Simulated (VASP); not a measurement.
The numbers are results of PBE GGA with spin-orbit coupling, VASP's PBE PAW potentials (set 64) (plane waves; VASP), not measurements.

Input for VASP

### KPOINTS
```
Automatic mesh
0
Gamma
7 7 4
0 0 0
```

**POSCAR**
```
Gd
5.8804740
  0.6170963429   0.0000000000   0.0000000000
 -0.3085482565   0.5344212048   0.0000000000
  0.0000000000   0.0000000000   1.0000000000
Gd
2
direct
  0.3333330000   0.6666670000   0.2500000000
  0.6666670000   0.3333330000   0.7500000000
```

### INCAR
```
ALGO  =  Normal
EDIFF  =  1E-6
ENCUT  =  300
GGA  =  PE
GGA_COMPAT  =  .FALSE.
ISIF  =  2
ISMEAR  =  0
LASPH  =  .TRUE.
LCHARG  =  .FALSE.
LMAXMIX  =  6
LNONCOLLINEAR  =  .TRUE.
LORBIT  =  11
LREAL  =  .FALSE.
LSORBIT  =  .TRUE.
LWAVE  =  .FALSE.
NELM  =  100
PREC  =  Accurate
SIGMA  =  0.1
SYSTEM  =  Gd
```

POTCAR, in this order: Gd (PBE.64 set). Program: vasp_ncl. The INCAR's line for the spin-polarised start is left out here.

The run wrote:

**OSZICAR**
```
       N       E                     dE             d eps       ncg     rms          rms(c)
DAV:   1     0.337355403754E+03    0.33736E+03   -0.76650E+03  3820   0.217E+03
DAV:   2     0.902534045215E+02   -0.24710E+03   -0.20209E+03  3940   0.380E+02
DAV:   3    -0.916681890289E+00   -0.91170E+02   -0.86582E+02  3328   0.182E+02
DAV:   4    -0.184888106876E+02   -0.17572E+02   -0.17252E+02  5516   0.745E+01
DAV:   5    -0.202179937649E+02   -0.17292E+01   -0.17135E+01  5692   0.302E+01    0.745E+01
DAV:   6    -0.297275529088E+02   -0.95096E+01   -0.25450E+01  4226   0.962E+01    0.950E+01
DAV:   7    -0.259177962587E+02    0.38098E+01   -0.37853E+01  3800   0.501E+01    0.394E+01
DAV:   8    -0.245966902088E+02    0.13211E+01   -0.31896E+00  3952   0.358E+01    0.301E+01
DAV:   9    -0.269450865484E+02   -0.23484E+01   -0.11687E+01  3692   0.327E+01    0.479E+01
DAV:  10    -0.244231858262E+02    0.25219E+01   -0.82203E+00  4126   0.228E+01    0.690E+00
DAV:  11    -0.245029191446E+02   -0.79733E-01   -0.51370E-01  5480   0.466E+00    0.109E+01
DAV:  12    -0.245201780148E+02   -0.17259E-01   -0.93968E-02  5064   0.201E+00    0.130E+01
DAV:  13    -0.245187384573E+02    0.14396E-02   -0.73955E-03  5592   0.555E-01    0.138E+01
DAV:  14    -0.245190370559E+02   -0.29860E-03   -0.94621E-04  5368   0.217E-01    0.139E+01
DAV:  15    -0.245290428749E+02   -0.10006E-01   -0.11937E-02  4376   0.125E+00    0.106E+01
DAV:  16    -0.245351933794E+02   -0.61505E-02   -0.44887E-03  5118   0.519E-01    0.745E+00
DAV:  17    -0.245380704689E+02   -0.28771E-02   -0.16042E-03  5224   0.234E-01    0.342E+00
DAV:  18    -0.245339974874E+02    0.40730E-02   -0.80149E-04  4584   0.309E-01    0.290E+00
DAV:  19    -0.245173032974E+02    0.16694E-01   -0.18089E-02  3488   0.153E+00    0.137E+00
DAV:  20    -0.245119236547E+02    0.53796E-02   -0.14158E-02  4816   0.115E+00    0.131E+00
DAV:  21    -0.245121927502E+02   -0.26910E-03   -0.29820E-03  5416   0.273E-01    0.169E+00
DAV:  22    -0.245121917782E+02    0.97204E-06   -0.15989E-04  5438   0.830E-02    0.182E+00
DAV:  23    -0.245122558422E+02   -0.64064E-04   -0.21660E-05  4948   0.444E-02    0.212E+00
DAV:  24    -0.245121809926E+02    0.74850E-04   -0.27657E-05  4634   0.619E-02    0.200E+00
DAV:  25    -0.245120728023E+02    0.10819E-03   -0.47136E-05  4538   0.649E-02    0.210E+00
DAV:  26    -0.245121356268E+02   -0.62824E-04   -0.33226E-05  4760   0.622E-02    0.196E+00
DAV:  27    -0.245120143833E+02    0.12124E-03   -0.21960E-04  3510   0.163E-01    0.153E+00
DAV:  28    -0.245119493308E+02    0.65052E-04   -0.57479E-04  4818   0.250E-01    0.698E-01
DAV:  29    -0.245119684232E+02   -0.19092E-04   -0.12203E-04  5382   0.799E-02    0.610E-01
DAV:  30    -0.245119676057E+02    0.81753E-06   -0.21487E-05  5406   0.383E-02    0.479E-01
DAV:  31    -0.245119764895E+02   -0.88838E-05   -0.10823E-05  5112   0.308E-02    0.457E-01
DAV:  32    -0.245119754923E+02    0.99719E-06   -0.58521E-06  3860   0.235E-02
   1 F= -.24511975E+02 E0= -.24500873E+02  d E =-.222050E-01  mag=     0.0000    -0.0000    15.1919
```

**OUTCAR**
```
------------------------ aborting loop because EDIFF is reached ----------------------------------------
  FORCE on cell =-STRESS in cart. coord.  units (eV):
  Direction    XX          YY          ZZ          XY          YZ          ZX
  --------------------------------------------------------------------------------------
  Total        0.1292686      0.1292686     -0.2117942     -0.0000006     -0.0000000      0.0000000
  in kB        3.0883743      3.0883754     -5.0600051     -0.0000137     -0.0000000      0.0000000
  external PRESSURE =       0.3722482 kB  Pullay stress =       0.0000000 kB
  volume of cell :       67.06
      direct lattice vectors                 reciprocal lattice vectors
     3.628819000  0.000000000  0.000000000     0.275571749  0.159101439  0.000000000
    -1.814410000  3.142650000  0.000000000     0.000000000  0.318202791  0.000000000
     0.000000000  0.000000000  5.880474000     0.000000000  0.000000000  0.170054319
 POSITION                                       TOTAL-FORCE (eV/Angst)
 -----------------------------------------------------------------------------------
     -0.00000      2.09510      1.47012         0.000000      0.000000     -0.000000
      1.81441      1.04755      4.41036        -0.000000     -0.000000      0.000000
 -----------------------------------------------------------------------------------
    total drift:                                0.000000     -0.000000     -0.000000
  FREE ENERGIE OF THE ION-ELECTRON SYSTEM (eV)
  ---------------------------------------------------
  free  energy   TOTEN  =       -24.5119754923 eV

  energy  without entropy=      -24.4897705280  energy(sigma->0) =      -24.50087301

 total charge

# of ion       s       p       d       f       tot
--------------------------------------------------
    1        2.071   5.566   0.553   7.014  15.203
    2        2.071   5.566   0.553   7.014  15.203
--------------------------------------------------
tot          4.141  11.132   1.106  14.027  30.406

 magnetization (x)

# of ion       s       p       d       f       tot
--------------------------------------------------
    1        0.000   0.000   0.000   0.000   0.000
    2        0.000   0.000   0.000   0.000   0.000
--------------------------------------------------
tot          0.000   0.000   0.000   0.000   0.000

 magnetization (y)

# of ion       s       p       d       f       tot
--------------------------------------------------
    1        0.000   0.000   0.000   0.000   0.000
    2        0.000   0.000  -0.000   0.000   0.000
--------------------------------------------------
tot          0.000   0.000  -0.000   0.000   0.000

 magnetization (z)

# of ion       s       p       d       f       tot
--------------------------------------------------
    1        0.004  -0.034   0.228   6.751   6.948
    2        0.004  -0.034   0.228   6.751   6.948
--------------------------------------------------
tot          0.007  -0.068   0.456  13.501  13.897

 Ion:    1  E_soc:     -1.2569208

 Ion:    2  E_soc:     -1.2569208
```
(Selected blocks of OUTCAR.)

At this cut-off the stress carries a Pulay error, which pulls relaxed volumes low. The run has a spin-polarised start.

The structure comes from a computed database's Gd entry; how it stands against other phases isn't given here. The cell was not relaxed at this level. The run is one of a series of settings (GGA_COMPAT = .FALSE., ISPIN removed, LNONCOLLINEAR = .TRUE., LSORBIT = .TRUE., another spin-polarised start, program vasp_ncl against the base run), some of them coarse on purpose.
